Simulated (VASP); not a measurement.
All values below come from PBE GGA, VASP's PBE PAW potentials (set 64) (plane waves; VASP).

VASP input:

### INCAR
```
SYSTEM = InN
PREC = Accurate
ENCUT = 600
EDIFF = 1E-7
NELM = 100
ALGO = Normal
LREAL = .FALSE.
LASPH = .TRUE.
ISMEAR = 1
SIGMA = 0.1
GGA = PE
LMAXMIX = 4
LWAVE = .FALSE.
LCHARG = .FALSE.
ISIF = 3
IBRION = 2
NSW = 40
EDIFFG = -0.01
PSTRESS = 10
```

**POSCAR**
```
InN
1
    0.0000000000     2.5260545661     2.5260545661
    2.5260545661     0.0000000000     2.5260545661
    2.5260545661     2.5260545661     0.0000000000
In N
1 1
Direct
  0.0000000000   0.0000000000   0.0000000000
  0.2500000000   0.2500000000   0.2500000000
```

**KPOINTS**
```
kpoints
0
Gamma
 12 12 12
0 0 0
```

POTCAR, in this order: In_d N (PBE.64 set). Program: vasp_std.

Task: What will the output report for the number of irreducible k-points (NKPTS), number of bands (NBANDS), largest plane-wave count, number of space-group operations, FFT grid (NGX, NGY, NGZ)?

Result: 
| Quantity | Result |
|---|---|
| number of irreducible k-points (NKPTS) | 72 |
| number of bands (NBANDS) | 13 |
| largest plane-wave count | 1090 |
| number of space-group operations | 24 |
| FFT grid (NGX, NGY, NGZ) | 30 × 30 × 30 |

The compound is InN in the zinc blende structure, a metastable form; wurtzite is the usual one. This run relaxes it under an external pressure of 1 GPa. Symmetry was kept, so distortions that lower it aren't found.
